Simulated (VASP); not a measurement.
Given:

```yaml
crystal:
  lattice:
    - [3.74797, 0.00000, 0.00000]
    - [-1.87399, 3.24584, 0.00000]
    - [0.00000, 0.00000, 19.46193]
  atoms:
    - { symbol: Ga, position: [0.66667, 0.33333, 0.43761] }
    - { symbol: Ga, position: [0.66667, 0.33333, 0.56239] }
    - { symbol: Se, position: [0.33333, 0.66667, 0.37747] }
    - { symbol: Se, position: [0.33333, 0.66667, 0.62253] }
```

The numbers are results of PBEsol GGA, VASP's PBE PAW potentials (set 64) (plane waves; VASP), not measurements. Run with 400 eV cut-off, 9×9×1 Γ-centred mesh, Gaussian smearing of 0.010 eV, potentials Ga_d Se.

The cell holds a wide vacuum, so values per volume refer to the whole cell.

Q: What does the run give for the energy per atom (σ→0)?

A: 
```json
{
 "energy per atom (σ→0)": "-4.149 eV/atom"
}
```

The absolute energy has meaning only against runs of the same code, potentials and settings.

The cell is a sheet with vacuum, built from a generated structure.
